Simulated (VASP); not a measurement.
# YSe in VASP: a series of runs

YSe is run at these levels: PBEsol; tasks: single point, relaxation of shape and atoms at fixed volume.

Program: VASP 6.6.1. These are calculated values, not measurements. Logs are shortened: lines on timing, memory, paths and dates and some standing lists are left out, and cuts for length are marked.

## 1. The cell of the first run

The typed cell holds 4 atoms: a = 4.976 Å, b = 4.976 Å, c = 3.526 Å, α = 90.00°, β = 90.00°, γ = 90.00°.

## 2. Single point, PBEsol (volume scaled by 1.020)

The input, INCAR:

```
ALGO = Normal ; EDIFF = 1E-6
ENCUT = 520 ; GGA = PS
ISIF = 2 ; ISMEAR = 0
LASPH = True ; LCHARG = False
LREAL = False ; LWAVE = False
NBANDS = 25 ; NELM = 80
PREC = Accurate ; SIGMA = 0.05
```

The input, KPOINTS:

```
k-points
0
Gamma
  6 6 10
```

The input, POSCAR:

```
YSe
1.0
    4.9759106777      0.0000000000      0.0000000000
    0.0000000000      4.9759106777      0.0000000000
    0.0000000000      0.0000000000      3.5255392796
Y Se
2 2
Direct
    0.5000000000      0.0000000000      0.5000000000
    0.0000000000      0.5000000000      0.5000000000
    0.0000000000      0.0000000000      0.0000000000
    0.5000000000      0.5000000000      0.0000000000
```

Potentials or basis: VASP PAW PBE potentials, release 64 (Y_sv, Se).

The run is started by

```bash
$ cat potpaw_PBE.64/Y_sv/POTCAR potpaw_PBE.64/Se/POTCAR > POTCAR
$ mpirun -np 1 vasp_std > vasp.out
```

OUTCAR:

```text
EDIFF = 1E-6
   ENCUT = 520
   GGA = PS
   ISIF = 2
   ISMEAR = 0
   LASPH = True
   LREAL = False
   NELM = 80
   PREC = Accurate

 ion  position               nearest neighbor table
   1  0.500  0.000  0.500-   3 3.05   4 3.05   3 3.05   4 3.05   4 3.05   4 3.05   3 3.05   3 3.05
                             2 3.52   2 3.52   2 3.52   2 3.52
   2  0.000  0.500  0.500-   3 3.05   4 3.05   3 3.05   4 3.05   3 3.05   3 3.05   4 3.05   4 3.05
                             1 3.52   1 3.52   1 3.52   1 3.52
   3  0.000  0.000  0.000-   1 3.05   2 3.05   1 3.05   2 3.05   2 3.05   2 3.05   1 3.05   1 3.05

   4  0.500  0.500  0.000-   1 3.05   2 3.05   1 3.05   2 3.05   1 3.05   1 3.05   2 3.05   2 3.05

  LATTYP: Found a simple tetragonal cell.
 ALAT       =     4.9759106777
 C/A-ratio  =     0.7085214161

  Lattice vectors:

 A1 = (   4.9759106777,   0.0000000000,   0.0000000000)
 A2 = (   0.0000000000,   4.9759106777,   0.0000000000)
 A3 = (   0.0000000000,   0.0000000000,   3.5255392796)

Analysis of symmetry for initial positions (statically):
=====================================================================
 Subroutine PRICEL returns following result:

  LATTYP: Found a simple tetragonal cell.
 ALAT       =     3.5185001828
 C/A-ratio  =     1.0020005958

  Lattice vectors:

 A1 = (   2.4879553388,  -2.4879553388,   0.0000000000)
 A2 = (   2.4879553388,   2.4879553389,   0.0000000000)
 A3 = (   0.0000000000,   0.0000000000,   3.5255392796)

   2 primitive cells build up your supercell.

 Routine SETGRP: Setting up the symmetry group for a
 simple tetragonal supercell.

 Subroutine GETGRP returns: Found 16 space group operations
 (whereof 16 operations were pure point group operations)
 out of a pool of 16 trial point group operations.

The static configuration has the point symmetry D_4h.

Analysis of symmetry for dynamics (positions and initial velocities):
=====================================================================
 Subroutine PRICEL returns following result:

  LATTYP: Found a simple tetragonal cell.
 ALAT       =     3.5185001828
 C/A-ratio  =     1.0020005958

  Lattice vectors:

 A1 = (   2.4879553388,  -2.4879553388,   0.0000000000)
 A2 = (   2.4879553388,   2.4879553389,   0.0000000000)
 A3 = (   0.0000000000,   0.0000000000,   3.5255392796)

   2 primitive cells build up your supercell.

 Routine SETGRP: Setting up the symmetry group for a
 simple tetragonal supercell.

 Subroutine GETGRP returns: Found 16 space group operations
 (whereof 16 operations were pure point group operations)
 out of a pool of 16 trial point group operations.

The dynamic configuration has the point symmetry D_4h.

 Subroutine INISYM returns: Found 16 space group operations
 (whereof 16 operations are pure point group operations),
 and found     2 'primitive' translations

----------------------------------------------------------------------------------------

                                     Primitive cell

  volume of cell :      43.6456

  direct lattice vectors                    reciprocal lattice vectors
     2.487955339 -2.487955339  0.000000000     0.200968238 -0.200968238  0.000000000
     2.487955339  2.487955339  0.000000000     0.200968238  0.200968238  0.000000000
     0.000000000  0.000000000  3.525539280     0.000000000  0.000000000  0.283644549

  length of vectors
     3.518500183  3.518500183  3.525539280     0.284212007  0.284212007  0.283644549

  position of ions in fractional coordinates (direct lattice)
     0.500000000  0.500000000  0.500000000
     0.000000000  0.000000000  0.000000000

  ion indices of the primitive-cell ions
   primitive index   ion index
                 1           1
                 2           3

----------------------------------------------------------------------------------------

 KPOINTS: k-points

Automatic generation of k-mesh.
 Grid dimensions read from file:
 generate k-points for:    6    6   10

 Generating k-lattice:

  Cartesian coordinates                     Fractional coordinates (reciprocal lattice)
     0.033494706  0.000000000  0.000000000     0.166666667  0.000000000  0.000000000
     0.000000000  0.033494706  0.000000000     0.000000000  0.166666667  0.000000000
     0.000000000  0.000000000  0.028364455     0.000000000  0.000000000  0.100000000

  Length of vectors
     0.033494706  0.033494706  0.028364455

  Shift w.r.t. Gamma in fractional coordinates (k-lattice)
     0.000000000  0.000000000  0.000000000

 Subroutine IBZKPT returns following result:
 ===========================================

 Found     60 irreducible k-points:

 Following reciprocal coordinates:
            Coordinates               Weight
  0.000000  0.000000  0.000000      1.000000
  0.166667  0.000000  0.000000      4.000000
  0.333333  0.000000  0.000000      4.000000
  0.500000  0.000000  0.000000      2.000000
  0.166667  0.166667  0.000000      4.000000
  0.333333  0.166667  0.000000      8.000000
[... 16 lines left out ...]
  0.333333  0.000000  0.200000      8.000000
  0.500000  0.000000  0.200000      4.000000
 [... further k-points ...]
   k-points           NKPTS =     60   k-points in BZ     NKDIM =     60   number of bands    NBANDS=     25
   number of dos      NEDOS =    301   number of ions     NIONS =      4
   total plane-waves  NPLWV =  44800
   dimension x,y,z NGX =    40 NGY =   40 NGZ =   28
   dimension x,y,z NGXF=    80 NGYF=   80 NGZF=   56
   ions per type =               2   2
   NGX,Y,Z   is equivalent  to a cutoff of  13.36, 13.36, 13.20 a.u.
   NGXF,Y,Z  is equivalent  to a cutoff of  26.73, 26.73, 26.41 a.u.
 SYSTEM =  unknown system
   PREC   = accura    normal or accurate (medium, high low for compatibility)
   ISTART =      0    job   : 0-new  1-cont  2-samecut
   ICHARG =      2    charge: 1-file 2-atom 10-const
   ISPIN  =      1    spin polarized calculation?
   LNONCOLLINEAR =      F non collinear calculations
   LSORBIT =      F    spin-orbit coupling
   LASPH  =      T    aspherical Exc in radial PAW
   ENCUT  =  520.0 eV  38.22 Ry    6.18 a.u.   9.25  9.25  6.56*2*pi/ulx,y,z
   NELM   =     80;   NELMIN=  2; NELMDL= -5     # of ELM steps
   EDIFF  = 0.1E-05   stopping-criterion for ELM
   LREAL  =      F    real-space projection
   EDIFFG = 0.1E-04   stopping-criterion for IOM
   NSW    =      0    number of steps for IOM
   IBRION =     -1    ionic relax: 0-MD 1-quasi-New 2-CG
   NFREE  =      0    steps in history (QN), initial steepest desc. (CG)
   ISIF   =      2    stress and relaxation
   ISYM   =      2    0-nonsym 1-usesym 2-fastsym
   POTIM  = 0.5000    time-step for ionic-motion
   TEBEG  =    0.0;   TEEND  =   0.0 temperature during run
   PSTRESS=    0.0 pullay stress
   NELECT =      34.0000    total number of electrons
   NUPDOWN=      -1.0000    fix difference up-down
   EMIN   =  10.00;   EMAX   =-10.00  energy-range for DOS
   EFERMI =   0.00;   METHOD = LEGACY
   ISMEAR =     0;   SIGMA  =   0.05  broadening in eV -4-tet -1-fermi 0-gaus
   EFERMI_NEDOS =   21; number of points for ismear=-14 and -15
   IALGO  =     38    algorithm
   IMIX   =      4    mixing-type and parameters
     AMIX     =   0.40;   BMIX     =  1.00
     AMIX_MAG =   1.60;   BMIX_MAG =  1.00
  volume/ion in A,a.u.               =      21.82       147.27
  Fermi-wavevector in a.u.,A,eV,Ry     =   1.195577  2.259313 19.448228  1.429404
  Thomas-Fermi vector in A             =   2.331539
   LORBIT       =      0    0 simple, 1 ext, 2 COOP (PROOUT), +10 PAW based schemes
   GGA     = PS    functional components
   LHFCALC =     F    Hartree Fock is set to
   AEXX    =    0.0000 exact exchange contribution
   IVDW    =     0    specifies the selected vdW correction
   LEPSILON=     F    determine dielectric tensor
   LRPA    =     F    only Hartree local field effects (RPA)
 non-spin polarized calculation
 Gauss-broadening in eV      SIGMA  =   0.05
  energy-cutoff  :      520.00
  volume of cell :       87.29
 maximum number of plane-waves:      2374
 NGX is ok and might be reduce to    40
   NGX = 19   NGY = 19   NGZ = 13

 number of electron      33.9999998 magnetization

 Free energy of the ion-electron system (eV)
  ---------------------------------------------------
  ext. energy  EPLUGINS =         0.00000000
  ---------------------------------------------------
  free energy    TOTEN  =       -27.79661604 eV

  energy without entropy =      -27.79048251  energy(sigma->0) =      -27.79354927

 E-fermi :   5.9927     XC(G=0): -10.7892

 val. band max:        5.9776983220   @ k =   0.5000   0.1667   0.5000
 cond. band min:       6.0162451774   @ k =   0.1667   0.0000   0.2000
 fundamental gap:      0.0385468555
 Fermi energy:         5.9926977001

 k-point     1 :       0.0000    0.0000    0.0000
  band No.  band energies     occupation
      1     -36.9861      2.00000
      2     -36.9259      2.00000
      3     -17.2242      2.00000
      4     -17.2242      2.00000
      5     -16.8838      2.00000
      6     -16.8711      2.00000
[... 17 lines left out ...]
     24       9.4828      0.00000
     25       9.4875      0.00000

 k-point     2 :       0.1667    0.0000    0.0000
  band No.  band energies     occupation
      1     -36.9820      2.00000
      2     -36.9298      2.00000
      3     -17.2110      2.00000
      4     -17.2012      2.00000
      5     -16.9065      2.00000
      6     -16.8954      2.00000
[... 17 lines left out ...]
     24       9.3084      0.00000
     25       9.7145      0.00000

 k-point     3 :       0.3333    0.0000    0.0000
  band No.  band energies     occupation
      1     -36.9709      2.00000
      2     -36.9407      2.00000
      3     -17.1678      2.00000
      4     -17.1379      2.00000
      5     -16.9935      2.00000
      6     -16.9613      2.00000
[... 552 lines left out ...]
 k-point    23 :       0.3333    0.0000    0.2000
  band No.  band energies     occupation
      1     -36.9607      2.00000
      2     -36.9310      2.00000
      3     -17.1419      2.00000
      4     -17.1161      2.00000
      5     -17.0239      2.00000
      6     -16.9617      2.00000
[... 17 lines left out ...]
     24       9.6263      0.00000
     25      10.2156      0.00000

 k-point    24 :       0.5000    0.0000    0.2000
  band No.  band energies     occupation
      1     -36.9458      2.00000
      2     -36.9458      2.00000
      3     -17.0694      2.00000
      4     -17.0694      2.00000
      5     -17.0307      2.00000
      6     -17.0307      2.00000
[... 17 lines left out ...]
     24       9.7626      0.00000
     25      10.0250      0.00000

 [... further k-points ...]

------------------------ aborting loop because EDIFF is reached ----------------------------------------

  FORCE on cell =-STRESS in cart. coord.  units (eV):
  Direction    XX          YY          ZZ          XY          YZ          ZX
  --------------------------------------------------------------------------------------
  -------------------------------------------------------------------------------------
  Total       -0.8620894     -0.8620894     -0.8506488      0.0000000      0.0000000      0.0000000
  in kB      -15.8231213    -15.8231213    -15.6131366      0.0000000      0.0000000      0.0000000
  external PRESSURE =     -15.7531264 kB  Pullay stress =       0.0000000 kB

 VOLUME and BASIS-vectors are now :
 -----------------------------------------------------------------------------
  energy-cutoff  :      520.00
  volume of cell :       87.29
      direct lattice vectors                 reciprocal lattice vectors
     4.975910678  0.000000000  0.000000000     0.200968238  0.000000000  0.000000000
     0.000000000  4.975910678  0.000000000     0.000000000  0.200968238  0.000000000
     0.000000000  0.000000000  3.525539280     0.000000000  0.000000000  0.283644549

 POSITION                                       TOTAL-FORCE (eV/Angst)
 -----------------------------------------------------------------------------------
      2.48796      0.00000      1.76277        -0.000000      0.000000     -0.000000
      0.00000      2.48796      1.76277        -0.000000      0.000000      0.000000
      0.00000      0.00000      0.00000        -0.000000      0.000000     -0.000000
      2.48796      2.48796      0.00000         0.000000     -0.000000     -0.000000
 -----------------------------------------------------------------------------------
    total drift:                                0.000000      0.000000     -0.000000

  FREE ENERGIE OF THE ION-ELECTRON SYSTEM (eV)
  ---------------------------------------------------
  free  energy   TOTEN  =       -27.7966160412 eV

  energy  without entropy=      -27.7904825066  energy(sigma->0) =      -27.79354927
```

Run time: 2.9 min. Hardware: 1 thread of Oxide Virtual Turin-like, shared host; peak memory 0.26 GiB.

What came out:

* Free energy: -27.7966 eV
* Pressure: -1.6 GPa
* Band gap on the k mesh: zero (band 17 reaches 7.00 eV, above the bottom of band 18 at 4.73 eV)

Caveat: the PAW data sets were made with another functional, which shifts forces and pressure a little.

(Continued in part 2 of 3.)
